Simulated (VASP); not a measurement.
Calculation: r2SCAN meta-GGA, VASP's PBE PAW potentials (set 64) (plane waves; VASP).

VASP ran on this input.

KPOINTS:
```
Automatic mesh
0
Gamma
8 8 8
0 0 0
```

INCAR:
```
! general
SYSTEM  = NaYS2
PREC    = Accurate
ENCUT   = 400   ! plane-wave cut-off (eV)
LREAL   = .False.   ! projection in real space or not
LASPH   = .True.   ! aspherical one-centre terms
NBANDS  = 57

! electronic loop
EDIFF   = 1E-7
NELM    = 100   ! most electronic steps
ALGO    = Normal   ! blocked Davidson
LMAXMIX = 4   ! l cut-off of mixed one-centre charges
LMIXTAU = .True.

! smearing
ISMEAR  = 0
SIGMA   = 0.01

! functional
METAGGA = R2SCAN

! output
LWAVE   = .False.
LCHARG  = .False.
NEDOS   = 1001   ! DOS grid

! other
LOPTICS = .True.
LPEAD   = .True.
CSHIFT  = 0.1
```

File POSCAR:
```
NaYS2
1
    1.9857827922     1.1464924578     6.6047863022
   -1.9857827922     1.1464924578     6.6047863022
    0.0000000000    -2.2929849155     6.6047863022
Na Y S
1 1 2
Direct
  0.0000000000   0.0000000000   0.0000000000
  0.5000000000   0.5000000000   0.5000000000
  0.2429918504   0.2429918504   0.2429918504
  0.7570081496   0.7570081496   0.7570081496
```

POTCAR, in this order: Na_pv Y_sv S (PBE.64 set). Program: vasp_std.

Question: Predict the energy per atom (σ→0), band gap (on the k-mesh).

Answer: 
| Quantity | Result |
|---|---|
| energy per atom (σ→0) | -1169.5 kJ/mol of atoms |
| band gap (on the k-mesh) | 2.71 eV |

### OSZICAR
```
...
DAV:  20    -0.484834472541E+02   -0.89076E-04   -0.33941E-05  7689   0.242E-02    0.155E-02
DAV:  21    -0.484834447967E+02    0.24574E-05   -0.54785E-06  8502   0.799E-03    0.355E-03
DAV:  22    -0.484834497681E+02   -0.49714E-05   -0.17400E-06  7850   0.528E-03    0.293E-03
DAV:  23    -0.484834499065E+02   -0.13839E-06   -0.44104E-08  8408   0.750E-04    0.223E-03
DAV:  24    -0.484834505994E+02   -0.69285E-06   -0.28062E-07  7819   0.200E-03    0.241E-03
DAV:  25    -0.484834506070E+02   -0.76416E-08   -0.42642E-08  7247   0.748E-04
   1 F= -.48483451E+02 E0= -.48483451E+02  d E =-.331479E-36
 imaginary and real dielectric function
```

The structure comes from a computed database's NaYS2 entry (R-3m); how it stands against other phases isn't given here. It was relaxed first.
